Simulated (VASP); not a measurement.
**SnI2 in VASP 6.6.1, single-point calculation**

INCAR

```
ISMEAR = -1
LASPH = .TRUE.
EDIFF = 1E-7
NSW = 0
LWAVE = .FALSE.
NELM = 70
NBANDS = 14
LREAL = .FALSE.
SIGMA = 0.02
GGA = PE
LCHARG = .FALSE.
ENCUT = 520
IBRION = -1
ISIF = 2
PREC = Accurate
```

KPOINTS

```
KPOINTS created by Atomic Simulation Environment
0
Gamma
6 6 6
0 0 0
```

POSCAR

```
Sn I
 1.0000000000000000
    -0.0000000000000000    3.9144023983881313    3.9144023983881313
     3.9144023983881313    0.0000000000000000    3.9144023983881313
     3.9144023983881313    3.9144023983881313   -0.0000000000000000
 Sn  I
   1   2
Cartesian
 -0.0000000000000000  0.0000000000000000  0.0000000000000000
  1.9572011991940657  1.9572011991940657  1.9572011991940657
  5.8716035975821965  5.8716035975821974  5.8716035975821974
```

The recommended PBE PAW datasets give the neutral cell 28 valence electrons.

Command

```
mpirun -np 1 vasp_std
```

OSZICAR

```
N       E                     dE             d eps       ncg     rms          rms(c)
DAV:   1     0.224001418271E+03    0.22400E+03   -0.12420E+04   448   0.198E+03
DAV:   2     0.231672926126E+02   -0.20083E+03   -0.20083E+03   490   0.419E+02
DAV:   3    -0.651700741910E+01   -0.29684E+02   -0.29684E+02   616   0.134E+02
DAV:   4    -0.825001133232E+01   -0.17330E+01   -0.17330E+01   574   0.290E+01
DAV:   5    -0.831585708894E+01   -0.65846E-01   -0.65846E-01   602   0.502E+00    0.387E+00
DAV:   6    -0.804736216401E+01    0.26849E+00   -0.81948E-01   510   0.614E+00    0.249E+00
DAV:   7    -0.803075355804E+01    0.16609E-01   -0.29154E-01   538   0.281E+00    0.106E+00
DAV:   8    -0.803394536013E+01   -0.31918E-02   -0.42030E-02   526   0.204E+00    0.133E-01
DAV:   9    -0.803326421200E+01    0.68115E-03   -0.56723E-03   532   0.647E-01    0.509E-02
DAV:  10    -0.803347758464E+01   -0.21337E-03   -0.74110E-04   484   0.202E-01    0.618E-02
DAV:  11    -0.803350602647E+01   -0.28442E-04   -0.92025E-05   508   0.647E-02    0.186E-02
DAV:  12    -0.803351079918E+01   -0.47727E-05   -0.14845E-05   538   0.490E-02    0.128E-02
DAV:  13    -0.803351234133E+01   -0.15421E-05   -0.50973E-06   478   0.181E-02    0.389E-03
DAV:  14    -0.803351242819E+01   -0.86854E-07   -0.68804E-07   478   0.844E-03
   1 F= -.80335124E+01 E0= -.80335124E+01  d E =-.347031E-11
```

Standard output (part)

```
POSCAR found type information on POSCAR SnI
 POSCAR found :  2 types and       3 ions
 LDA part: xc-table for (Slater+PW92), standard interpolation
 POSCAR, INCAR and KPOINTS ok, starting setup
 WAVECAR not read
 entering main loop
|     Your highest band is occupied at some k-points! Unless you are          |
|     performing a calculation for an insulator or semiconductor, without     |
|     unoccupied bands, you have included TOO FEW BANDS!! Please increase     |
|     the parameter NBANDS in file INCAR to ensure that the highest band      |
|     is unoccupied at all k-points. It is always recommended to include      |
|     a few unoccupied bands to accelerate the convergence of                 |
|     molecular-dynamics runs (even for insulators or semiconductors),        |
|     since the presence of unoccupied bands improves wavefunction            |
|     prediction and helps to suppress 'band-crossings'.                      |
```

From OUTCAR

```
k-points           NKPTS =     16   k-points in BZ     NKDIM =     16   number of bands    NBANDS=     14

   NELECT =      28.0000    total number of electrons

   dimension x,y,z NGX =    42 NGY =   42 NGZ =   42
   dimension x,y,z NGXF=    84 NGYF=   84 NGZF=   84

  energy-cutoff  :      520.00
  volume of cell :      119.96
      direct lattice vectors                 reciprocal lattice vectors
     0.000000000  3.914402398  3.914402398    -0.127733419  0.127733419  0.127733419
     3.914402398  0.000000000  3.914402398     0.127733419 -0.127733419  0.127733419
     3.914402398  3.914402398  0.000000000     0.127733419  0.127733419 -0.127733419

 k-points in reciprocal lattice and weights: KPOINTS created by Atomic Simulation Env
   0.00000000  0.00000000  0.00000000       0.005
   0.16666667  0.00000000  0.00000000       0.037
   0.33333333  0.00000000  0.00000000       0.037
   0.50000000  0.00000000  0.00000000       0.019
   0.16666667  0.16666667  0.00000000       0.028
   0.33333333  0.16666667  0.00000000       0.111
   0.50000000  0.16666667  0.00000000       0.111
  -0.33333333  0.16666667  0.00000000       0.111
   ...

 E-fermi :   3.7481

 k-point     1 :       0.0000    0.0000    0.0000
  band No.  band energies     occupation
      1     -18.0397      2.00000
      2     -18.0397      2.00000
      3     -18.0372      2.00000
      4     -18.0372      2.00000
      5     -18.0372      2.00000
      6      -9.1150      2.00000
      7      -7.8209      2.00000
      8      -1.8290      2.00000
      9       0.9490      2.00000
     10       0.9490      2.00000
     11       0.9490      2.00000
     12       1.9929      2.00000
     13       1.9929      2.00000
     14       1.9929      2.00000

 k-point     2 :       0.1667    0.0000    0.0000
  band No.  band energies     occupation
      1     -18.0397      2.00000
      2     -18.0397      2.00000
      3     -18.0375      2.00000
      4     -18.0371      2.00000
      5     -18.0371      2.00000
      6      -9.0222      2.00000
      7      -7.8947      2.00000
      8      -2.1417      2.00000
      9       0.8002      2.00000
     10       0.9135      2.00000
     11       0.9135      2.00000
     12       1.8952      2.00000
     13       1.8952      2.00000
     14       2.5612      2.00000

 k-point     3 :       0.3333    0.0000    0.0000
  band No.  band energies     occupation
      1     -18.0398      2.00000
      2     -18.0398      2.00000
      3     -18.0379      2.00000
      4     -18.0368      2.00000
      5     -18.0368      2.00000
      6      -8.7688      2.00000
      7      -8.1092      2.00000
      8      -2.6840      2.00000
      9       0.8698      2.00000
     10       0.8704      2.00000
     11       0.8704      2.00000
     12       1.6766      2.00000
     13       1.6766      2.00000
     14       2.9752      2.00000

 k-point     4 :       0.5000    0.0000    0.0000
  band No.  band energies     occupation
      1     -18.0398      2.00000
      2     -18.0398      2.00000
      3     -18.0381      2.00000
      4     -18.0367      2.00000
      5     -18.0367      2.00000
      6      -8.4457      2.00000
      7      -8.4124      2.00000
      8      -2.9222      2.00000
      9       0.8649      2.00000
     10       0.8649      2.00000
     11       0.9561      2.00000
     12       1.5557      2.00000
     13       1.5557      2.00000
     14       3.0350      2.00000

 ...

  Total        0.2391943      0.2391943      0.2391943      0.0000000      0.0000000     -0.0000000
  in kB        3.1947368      3.1947368      3.1947368      0.0000000      0.0000000     -0.0000000
  external PRESSURE =       3.1947368 kB  Pullay stress =       0.0000000 kB

 POSITION                                       TOTAL-FORCE (eV/Angst)
 -----------------------------------------------------------------------------------
      0.00000      0.00000      0.00000         0.000000     -0.000000     -0.000000
      1.95720      1.95720      1.95720         0.000000      0.000000      0.000000
      5.87160      5.87160      5.87160        -0.000000     -0.000000     -0.000000
 -----------------------------------------------------------------------------------
    total drift:                               -0.000000      0.000000      0.000000

  FREE ENERGIE OF THE ION-ELECTRON SYSTEM (eV)
  ---------------------------------------------------
  free  energy   TOTEN  =        -8.0335124282 eV

  energy  without entropy=       -8.0335124282  energy(sigma->0) =       -8.03351243
```

It converged. Results: pressure 0.3 GPa.

One setting is odd (too few bands), but here it hardly changes the result.

On sound settings PBE gives a gap of 1.50 eV on its mesh and a pressure of 0.3 GPa for the intended cell. This run's energy (σ→0) differs from it by 0 meV an atom.

The run took about 31 s on one core of a shared host (Intel Xeon Platinum 8488C) and held 0.26 GiB at most.
